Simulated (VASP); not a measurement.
OSZICAR of a VASP run on Ga₂SrH₂ (space group P-3m1):

### OSZICAR
```
       N       E                     dE             d eps       ncg     rms          rms(c)
DAV:   1     0.279143141585E+03    0.27914E+03   -0.19076E+04  1840   0.246E+03
DAV:   2     0.119080549711E+02   -0.26724E+03   -0.26279E+03  1994   0.493E+02
DAV:   3    -0.157955184771E+02   -0.27704E+02   -0.27537E+02  2190   0.137E+02
DAV:   4    -0.168386165733E+02   -0.10431E+01   -0.10423E+01  3092   0.247E+01
DAV:   5    -0.168616643855E+02   -0.23048E-01   -0.23044E-01  2506   0.294E+00    0.147E+01
DAV:   6    -0.163836303056E+02    0.47803E+00   -0.59826E-01  2790   0.841E+00    0.865E+00
DAV:   7    -0.162568809929E+02    0.12675E+00   -0.94691E-01  2355   0.579E+00    0.144E+00
DAV:   8    -0.162571754828E+02   -0.29449E-03   -0.11802E-01  2727   0.251E+00    0.838E-01
DAV:   9    -0.162563412367E+02    0.83425E-03   -0.18293E-02  2609   0.605E-01    0.167E-01
DAV:  10    -0.162564172847E+02   -0.76048E-04   -0.16324E-03  2394   0.213E-01    0.863E-02
DAV:  11    -0.162564435527E+02   -0.26268E-04   -0.10112E-04  3036   0.567E-02    0.128E-02
DAV:  12    -0.162564443058E+02   -0.75305E-06   -0.33389E-06  2143   0.104E-02
   1 F= -.16256444E+02 E0= -.16256386E+02  d E =-.174900E-03
```

**Question.** Which electronic solver shows in the log?

**Answer.** It is blocked Davidson (ALGO = Normal, or the opening steps of other solvers). The INCAR had ALGO = Normal.

**Question.** Can the final energy be trusted as converged?

**Answer.** The calculation finished and met its thresholds. It stopped with EDIFF = 1E-6, NELM = 100 (PBE GGA, plane waves, VASP's PBE PAW potentials (set 64)).

The structure comes from a computed database's Ga2SrH2 entry (P-3m1); how it stands against other phases isn't given here. The cell was not relaxed at this level. The run is one of a series of settings (ENCUT = 500 against the base run), some of them coarse on purpose.
